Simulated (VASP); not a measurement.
# Cd4Te3Se (P-43m) in VASP: single point with r2SCAN

Aim: the single point of Cd4Te3Se with r2SCAN.

Program: VASP 6.6.1. These are calculated values, not measurements. Logs are shortened: lines on timing, memory, paths and dates and some standing lists are left out, and cuts for length are marked.

**1. The cell of the first run**

It takes space group P-43m (No. 215, cubic). Conventional cell: a = 6.515 Å, b = 6.515 Å, c = 6.515 Å, α = 90.00°, β = 90.00°, γ = 90.00°. Cd (site symmetry 3m) has 1 Se at 2.72 Å and 3 Te at 2.86 Å within 3.6 Å. Within 3.8 Å of Te (site symmetry -42m) lie 4 Cd at 2.86 Å. Within 3.6 Å of Se (site symmetry -43m) lie 4 Cd at 2.72 Å.

**2. Single point, r2SCAN**

The input, POSCAR:

```
Cd4Te3Se
1.0
    6.5151397000      0.0000000000      0.0000000000
    0.0000000000      6.5151397000      0.0000000000
    0.0000000000      0.0000000000      6.5151397000
Cd Te Se
4 3 1
Direct
    0.2587110000      0.7412890000      0.2587110000
    0.2587110000      0.2587110000      0.7412890000
    0.7412890000      0.7412890000      0.7412890000
    0.7412890000      0.2587110000      0.2587110000
    0.5000000000      0.0000000000      0.0000000000
    0.0000000000      0.0000000000      0.5000000000
    0.0000000000      0.5000000000      0.0000000000
    0.5000000000      0.5000000000      0.5000000000
```

The input, INCAR.step1:

```
PREC = Accurate
ENCUT = 520
ISMEAR = 0
SIGMA = 0.02
LREAL = F
LASPH = T
NELM = 100
NBANDS = 46
GGA = PE
ALGO = Normal
EDIFF = 1E-4
LWAVE = T
LCHARG = F
```

The input, INCAR.step2:

```
PREC = Accurate
ENCUT = 520
EDIFF = 1E-6
ISMEAR = 0
SIGMA = 0.02
LREAL = F
LASPH = T
NELM = 100
ALGO = Normal
ISIF = 2
LWAVE = F
LCHARG = T
METAGGA = R2SCAN
LMIXTAU = T
LELF = T
LVHAR = T
NBANDS = 46
ISTART = 1
```

The input, KPOINTS:

```
Automatic mesh
0
Gamma
  6 6 6
```

Potentials or basis: VASP PAW PBE potentials, release 64 (Cd, Te, Se).

Run with:

```bash
$ cat potpaw_PBE.64/Cd/POTCAR potpaw_PBE.64/Te/POTCAR potpaw_PBE.64/Se/POTCAR > POTCAR
$ cp INCAR.step1 INCAR
$ mpirun -np 1 vasp_std > vasp.out
$ cp INCAR.step2 INCAR
$ mpirun -np 1 vasp_std > vasp.out
```

OUTCAR:

```text
PREC = Accurate
   ENCUT = 520
   EDIFF = 1E-6
   ISMEAR = 0
   LREAL = F
   LASPH = T
   NELM = 100
   ISIF = 2
   METAGGA = R2SCAN
   ISTART = 1

 ion  position               nearest neighbor table
   1  0.259  0.741  0.259-   8 2.72   6 2.86   7 2.86   5 2.86
   2  0.259  0.259  0.741-   8 2.72   6 2.86   7 2.86   5 2.86
   3  0.741  0.741  0.741-   8 2.72   6 2.86   7 2.86   5 2.86
   4  0.741  0.259  0.259-   8 2.72   6 2.86   7 2.86   5 2.86
   5  0.500  0.000  0.000-   1 2.86   2 2.86   3 2.86   4 2.86
   6  0.000  0.000  0.500-   1 2.86   2 2.86   3 2.86   4 2.86
   7  0.000  0.500  0.000-   1 2.86   2 2.86   3 2.86   4 2.86
   8  0.500  0.500  0.500-   1 2.72   2 2.72   3 2.72   4 2.72

  LATTYP: Found a simple cubic cell.
 ALAT       =     6.5151397000

  Lattice vectors:

 A1 = (   6.5151397000,   0.0000000000,   0.0000000000)
 A2 = (   0.0000000000,   6.5151397000,   0.0000000000)
 A3 = (   0.0000000000,   0.0000000000,   6.5151397000)

Analysis of symmetry for initial positions (statically):
=====================================================================
 Subroutine PRICEL returns:
 Original cell was already a primitive cell.

 Routine SETGRP: Setting up the symmetry group for a
 simple cubic supercell.

 Subroutine GETGRP returns: Found 24 space group operations
 (whereof 24 operations were pure point group operations)
 out of a pool of 48 trial point group operations.

The static configuration has the point symmetry T_d .

Analysis of symmetry for dynamics (positions and initial velocities):
=====================================================================
 Subroutine PRICEL returns:
 Original cell was already a primitive cell.

 Routine SETGRP: Setting up the symmetry group for a
 simple cubic supercell.

 Subroutine GETGRP returns: Found 24 space group operations
 (whereof 24 operations were pure point group operations)
 out of a pool of 48 trial point group operations.

The dynamic configuration has the point symmetry T_d .

 Subroutine INISYM returns: Found 24 space group operations
 (whereof 24 operations are pure point group operations),
 and found     1 'primitive' translations

----------------------------------------------------------------------------------------

                                     Primitive cell

  volume of cell :     276.5484

  direct lattice vectors                    reciprocal lattice vectors
     6.515139700  0.000000000  0.000000000     0.153488650  0.000000000  0.000000000
     0.000000000  6.515139700  0.000000000     0.000000000  0.153488650  0.000000000
     0.000000000  0.000000000  6.515139700     0.000000000  0.000000000  0.153488650

  length of vectors
     6.515139700  6.515139700  6.515139700     0.153488650  0.153488650  0.153488650

  position of ions in fractional coordinates (direct lattice)
     0.258711000  0.741289000  0.258711000
     0.258711000  0.258711000  0.741289000
     0.741289000  0.741289000  0.741289000
     0.741289000  0.258711000  0.258711000
     0.500000000  0.000000000  0.000000000
     0.000000000  0.000000000  0.500000000
     0.000000000  0.500000000  0.000000000
     0.500000000  0.500000000  0.500000000

  ion indices of the primitive-cell ions
   primitive index   ion index
                 1           1
                 2           2
                 3           3
                 4           4
                 5           5
                 6           6
                 7           7
                 8           8

----------------------------------------------------------------------------------------

 KPOINTS: Automatic mesh

Automatic generation of k-mesh.
 Grid dimensions read from file:
 generate k-points for:    6    6    6

 Generating k-lattice:

  Cartesian coordinates                     Fractional coordinates (reciprocal lattice)
     0.025581442  0.000000000  0.000000000     0.166666667  0.000000000  0.000000000
     0.000000000  0.025581442  0.000000000     0.000000000  0.166666667  0.000000000
     0.000000000  0.000000000  0.025581442     0.000000000  0.000000000  0.166666667

  Length of vectors
     0.025581442  0.025581442  0.025581442

  Shift w.r.t. Gamma in fractional coordinates (k-lattice)
     0.000000000  0.000000000  0.000000000

 Subroutine IBZKPT returns following result:
 ===========================================

 Found     20 irreducible k-points:

 Following reciprocal coordinates:
            Coordinates               Weight
  0.000000  0.000000  0.000000      1.000000
  0.166667  0.000000  0.000000      6.000000
  0.333333  0.000000  0.000000      6.000000
  0.500000  0.000000  0.000000      3.000000
  0.166667  0.166667  0.000000     12.000000
  0.333333  0.166667  0.000000     24.000000
[... 12 lines left out ...]
  0.500000  0.500000  0.333333      6.000000
  0.500000  0.500000  0.500000      1.000000
   k-points           NKPTS =     20   k-points in BZ     NKDIM =     20   number of bands    NBANDS=     46
   number of dos      NEDOS =    301   number of ions     NIONS =      8
   total plane-waves  NPLWV = 110592
   dimension x,y,z NGX =    48 NGY =   48 NGZ =   48
   dimension x,y,z NGXF=    96 NGYF=   96 NGZF=   96
   ions per type =               4   3   1
   NGX,Y,Z   is equivalent  to a cutoff of  12.25, 12.25, 12.25 a.u.
   NGXF,Y,Z  is equivalent  to a cutoff of  24.50, 24.50, 24.50 a.u.
 SYSTEM =  unknown system
   PREC   = accura    normal or accurate (medium, high low for compatibility)
   ISTART =      1    job   : 0-new  1-cont  2-samecut
   ICHARG =      0    charge: 1-file 2-atom 10-const
   ISPIN  =      1    spin polarized calculation?
   LNONCOLLINEAR =      F non collinear calculations
   LSORBIT =      F    spin-orbit coupling
   LASPH  =      T    aspherical Exc in radial PAW
   ENCUT  =  520.0 eV  38.22 Ry    6.18 a.u.  12.11 12.11 12.11*2*pi/ulx,y,z
   NELM   =    100;   NELMIN=  2; NELMDL=  0     # of ELM steps
   EDIFF  = 0.1E-05   stopping-criterion for ELM
   LREAL  =      F    real-space projection
   EDIFFG = 0.1E-04   stopping-criterion for IOM
   NSW    =      0    number of steps for IOM
   IBRION =     -1    ionic relax: 0-MD 1-quasi-New 2-CG
   NFREE  =      0    steps in history (QN), initial steepest desc. (CG)
   ISIF   =      2    stress and relaxation
   ISYM   =      2    0-nonsym 1-usesym 2-fastsym
   POTIM  = 0.5000    time-step for ionic-motion
   TEBEG  =    0.0;   TEEND  =   0.0 temperature during run
   PSTRESS=    0.0 pullay stress
   NELECT =      72.0000    total number of electrons
   NUPDOWN=      -1.0000    fix difference up-down
   EMIN   =  10.00;   EMAX   =-10.00  energy-range for DOS
   EFERMI =   0.00;   METHOD = LEGACY
   ISMEAR =     0;   SIGMA  =   0.02  broadening in eV -4-tet -1-fermi 0-gaus
   EFERMI_NEDOS =   21; number of points for ismear=-14 and -15
   IALGO  =     38    algorithm
   IMIX   =      4    mixing-type and parameters
     AMIX     =   0.40;   BMIX     =  1.00
     AMIX_MAG =   1.60;   BMIX_MAG =  1.00
  volume/ion in A,a.u.               =      34.57       233.28
  Fermi-wavevector in a.u.,A,eV,Ry     =   1.045350  1.975426 14.867871  1.092758
  Thomas-Fermi vector in A             =   2.180142
   LORBIT       =      0    0 simple, 1 ext, 2 COOP (PROOUT), +10 PAW based schemes
   METAGGA = R2SCAN    functional components
   LHFCALC =     F    Hartree Fock is set to
   AEXX    =    0.0000 exact exchange contribution
   IVDW    =     0    specifies the selected vdW correction
   LEPSILON=     F    determine dielectric tensor
   LRPA    =     F    only Hartree local field effects (RPA)
 non-spin polarized calculation
 Gauss-broadening in eV      SIGMA  =   0.02
  energy-cutoff  :      520.00
  volume of cell :      276.55
 maximum number of plane-waves:      7472
   NGX = 25   NGY = 25   NGZ = 25

 number of electron      71.9999980 magnetization

 Free energy of the ion-electron system (eV)
  ---------------------------------------------------
  ext. energy  EPLUGINS =         0.00000000
  ---------------------------------------------------
  free energy    TOTEN  =      -175.74461509 eV

  energy without entropy =     -175.74461509  energy(sigma->0) =     -175.74461509

 E-fermi :   1.4033     XC(G=0):  -8.8986

 val. band max:        1.2911232285   @ k =   0.0000   0.0000   0.0000
 cond. band min:       2.2309092398   @ k =   0.0000   0.0000   0.0000
 fundamental gap:      0.9397860113
 Fermi energy:         1.4033066135

 k-point     1 :       0.0000    0.0000    0.0000
  band No.  band energies     occupation
      1     -11.3545      2.00000
      2      -9.7232      2.00000
      3      -9.3714      2.00000
      4      -9.3714      2.00000
      5      -7.0221      2.00000
      6      -7.0221      2.00000
[... 38 lines left out ...]
     45       6.6570      0.00000
     46       6.6570      0.00000

 k-point     2 :       0.1667    0.0000    0.0000
  band No.  band energies     occupation
      1     -11.3513      2.00000
      2      -9.7036      2.00000
      3      -9.3917      2.00000
      4      -9.3719      2.00000
      5      -7.0126      2.00000
      6      -7.0126      2.00000
[... 38 lines left out ...]
     45       6.8903      0.00000
     46       6.8903      0.00000

 k-point     3 :       0.3333    0.0000    0.0000
  band No.  band energies     occupation
      1     -11.3448      2.00000
      2      -9.6520      2.00000
      3      -9.4444      2.00000
      4      -9.3728      2.00000
      5      -6.9863      2.00000
      6      -6.9863      2.00000
[... 822 lines left out ...]
     45       7.1845      0.00000
     46       7.2686      0.00000

 k-point    20 :       0.5000    0.5000    0.5000
  band No.  band energies     occupation
      1     -11.3332      2.00000
      2      -9.4857      2.00000
      3      -9.4857      2.00000
      4      -9.4857      2.00000
      5      -6.9682      2.00000
      6      -6.9682      2.00000
[... 38 lines left out ...]
     45       7.1313      0.00000
     46       7.2567      0.00000

------------------------ aborting loop because EDIFF is reached ----------------------------------------

  FORCE on cell =-STRESS in cart. coord.  units (eV):
  Direction    XX          YY          ZZ          XY          YZ          ZX
  --------------------------------------------------------------------------------------
  -------------------------------------------------------------------------------------
  Total       -1.8223868     -1.8223868     -1.8223868      0.0000000      0.0000000     -0.0000000
  in kB      -10.5579582    -10.5579582    -10.5579582      0.0000000      0.0000000     -0.0000000
  external PRESSURE =     -10.5579582 kB  Pullay stress =       0.0000000 kB

 VOLUME and BASIS-vectors are now :
 -----------------------------------------------------------------------------
  energy-cutoff  :      520.00
  volume of cell :      276.55
      direct lattice vectors                 reciprocal lattice vectors
     6.515139700  0.000000000  0.000000000     0.153488650  0.000000000  0.000000000
     0.000000000  6.515139700  0.000000000     0.000000000  0.153488650  0.000000000
     0.000000000  0.000000000  6.515139700     0.000000000  0.000000000  0.153488650

 POSITION                                       TOTAL-FORCE (eV/Angst)
 -----------------------------------------------------------------------------------
      1.68554      4.82960      1.68554         0.000204     -0.000204      0.000204
      1.68554      1.68554      4.82960         0.000204      0.000204     -0.000204
      4.82960      4.82960      4.82960        -0.000204     -0.000204     -0.000204
      4.82960      1.68554      1.68554        -0.000204      0.000204      0.000204
      3.25757      0.00000      0.00000        -0.000000      0.000000     -0.000000
      0.00000      0.00000      3.25757        -0.000000      0.000000      0.000000
      0.00000      3.25757      0.00000        -0.000000      0.000000     -0.000000
      3.25757      3.25757      3.25757        -0.000000      0.000000      0.000000
 -----------------------------------------------------------------------------------
    total drift:                               -0.000000     -0.000000     -0.000000

  FREE ENERGIE OF THE ION-ELECTRON SYSTEM (eV)
  ---------------------------------------------------
  free  energy   TOTEN  =      -175.7446150865 eV

  energy  without entropy=     -175.7446150865  energy(sigma->0) =     -175.74461509
```

Wall time 17 min (1 thread of Intel Xeon 8259CL, shared host); peak memory 0.51 GiB.

What came out:

```
Free energy            : -175.7446 eV
Pressure               : -1.1 GPa
Band gap on the k mesh : 0.94 eV
```

Levels at points of the mesh, in eV from the valence-band top:
```csv
k point,band 32,band 33,band 34,band 35,band 36,band 37,band 38,band 39,band 40,band 41
"(0.00, 0.00, 0.00)",-1.63,-1.63,0.00,0.00,0.00,0.94,3.05,3.05,3.19,3.19
"(0.50, 0.00, 0.00)",-1.97,-1.16,-1.16,-0.81,-0.81,3.22,3.29,3.76,3.89,4.56
"(0.50, 0.50, 0.00)",-1.79,-0.93,-0.93,-0.63,-0.49,3.21,3.50,3.70,3.70,5.46
"(0.50, 0.50, 0.50)",-0.59,-0.59,-0.59,-0.46,-0.46,1.72,2.46,2.46,2.46,5.77
```

Caveat: the PAW data sets were made with another functional, which shifts forces and pressure a little; spin-orbit coupling is left out, which moves the levels of the heavy elements.
